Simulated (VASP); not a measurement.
Output of a VASP run:

OSZICAR:
```
       N       E                     dE             d eps       ncg     rms          rms(c)
DAV:   1     0.110652388749E+03    0.11065E+03   -0.80620E+03  4466   0.138E+03
DAV:   2     0.186907784860E+00   -0.11047E+03   -0.10738E+03  4706   0.311E+02
DAV:   3    -0.775030625733E+01   -0.79372E+01   -0.78804E+01  5796   0.888E+01
DAV:   4    -0.795805315474E+01   -0.20775E+00   -0.20763E+00  5131   0.167E+01
DAV:   5    -0.796685347795E+01   -0.88003E-02   -0.88000E-02  6437   0.295E+00    0.407E+00
DAV:   6    -0.772764580295E+01    0.23921E+00   -0.44548E-01  6584   0.118E+01    0.228E+00
DAV:   7    -0.770871988282E+01    0.18926E-01   -0.12753E-01  6245   0.327E+00    0.692E-01
DAV:   8    -0.770988434400E+01   -0.11645E-02   -0.12094E-02  5231   0.156E+00    0.176E-01
DAV:   9    -0.771056451678E+01   -0.68017E-03   -0.12603E-03  5456   0.444E-01    0.107E-01
DAV:  10    -0.771067989709E+01   -0.11538E-03   -0.16526E-04  5951   0.161E-01    0.697E-02
DAV:  11    -0.771072535465E+01   -0.45458E-04   -0.15582E-04  4706   0.130E-01    0.545E-02
DAV:  12    -0.771072741182E+01   -0.20572E-05   -0.10797E-05  4766   0.273E-02    0.153E-02
DAV:  13    -0.771072767570E+01   -0.26388E-06   -0.20246E-06  5586   0.915E-03    0.868E-03
DAV:  14    -0.771072790179E+01   -0.22609E-06   -0.15029E-07  4317   0.428E-03    0.319E-03
DAV:  15    -0.771072811400E+01   -0.21220E-06   -0.46929E-08  2813   0.238E-03    0.643E-04
DAV:  16    -0.771072815641E+01   -0.42408E-07   -0.93054E-09  2363   0.122E-03
   1 F= -.77107282E+01 E0= -.77107996E+01  d E =-.771073E+01
       N       E                     dE             d eps       ncg     rms          rms(c)
DAV:   1    -0.771202523708E+01   -0.12971E-02   -0.52501E-01  4881   0.517E+00    0.172E-01
DAV:   2    -0.771324880536E+01   -0.12236E-02   -0.12764E-02  6689   0.122E+00    0.527E-02
DAV:   3    -0.771324801900E+01    0.78635E-06   -0.11335E-04  5766   0.131E-01    0.435E-02
DAV:   4    -0.771324722035E+01    0.79865E-06   -0.16384E-05  6560   0.613E-02    0.192E-02
DAV:   5    -0.771324762888E+01   -0.40852E-06   -0.24941E-06  5971   0.183E-02    0.338E-03
DAV:   6    -0.771324765779E+01   -0.28919E-07   -0.19513E-07  4408   0.407E-03
   2 F= -.77132477E+01 E0= -.77132967E+01  d E =-.251950E-02
       N       E                     dE             d eps       ncg     rms          rms(c)
DAV:   1    -0.771325301861E+01   -0.53897E-05   -0.16336E-01  4866   0.288E+00    0.926E-02
DAV:   2    -0.771361391507E+01   -0.36090E-03   -0.37498E-03  6664   0.644E-01    0.269E-02
DAV:   3    -0.771361463370E+01   -0.71863E-06   -0.29397E-05  5568   0.600E-02    0.224E-02
DAV:   4    -0.771361457930E+01    0.54403E-07   -0.46429E-06  6587   0.298E-02    0.806E-03
DAV:   5    -0.771361464403E+01   -0.64734E-07   -0.62948E-07  5109   0.831E-03
   3 F= -.77136146E+01 E0= -.77136513E+01  d E =-.288649E-02
```

File OUTCAR:
```
------------------------ aborting loop because EDIFF is reached ----------------------------------------
  FORCE on cell =-STRESS in cart. coord.  units (eV):
  Direction    XX          YY          ZZ          XY          YZ          ZX
  --------------------------------------------------------------------------------------
  Total        0.0314223      0.0285073      0.0314223      0.0000000      0.0000000     -0.3661763
  in kB        0.8509638      0.7720226      0.8509638      0.0000000      0.0000000     -9.9166250
  external PRESSURE =       0.8246501 kB  Pullay stress =       0.0000000 kB
  volume of cell :       59.16
      direct lattice vectors                 reciprocal lattice vectors
     0.046393751  3.092916740  3.092916740    -0.164121525  0.161659702  0.164121525
     3.139310491  0.000000000  3.139310491     0.159270643 -0.161659702  0.159270643
     3.092916740  3.092916740  0.046393751     0.164121525  0.161659702 -0.164121525
  FREE ENERGIE OF THE ION-ELECTRON SYSTEM (eV)
  ---------------------------------------------------
  free  energy   TOTEN  =        -7.7136146440 eV

  energy  without entropy=       -7.7137245239  energy(sigma->0) =       -7.71365127

 reached required accuracy - stopping structural energy minimisation
```
(Selected blocks of OUTCAR.)

**POSCAR**
```
InAs
1
    0.0463937511     3.0929167403     3.0929167403
    3.1393104914     0.0000000000     3.1393104914
    3.0929167403     3.0929167403     0.0463937511
In As
1 1
Direct
  0.0000000000   0.0000000000   0.0000000000
  0.2500000000   0.2500000000   0.2500000000
```

**Question.** Write an INCAR and KPOINTS that could have produced this output.

**Answer.** This is not unique; one that fits is the input of the run itself, PBE GGA, plane waves, VASP's PBE PAW potentials (set 64).

**KPOINTS**
```
Automatic mesh
0
Gamma
10 10 10
0 0 0
```

### INCAR
```
ALGO = Normal
EDIFF = 1E-7
EDIFFG = -0.01
ENCUT = 480
GGA = PE
IBRION = 2
ISIF = 2
ISMEAR = 1
LASPH = .True.
LCHARG = .False.
LMAXMIX = 4
LREAL = .False.
LWAVE = .False.
NELM = 100
NSW = 30
PREC = Accurate
SIGMA = 0.1
SYSTEM = InAs
```

POTCAR, in this order: In_d As (PBE.64 set). Program: vasp_std.

The compound is InAs in the zinc blende structure. This cell was strained or had an atom moved on purpose. Symmetry was kept, so distortions that lower it aren't found.
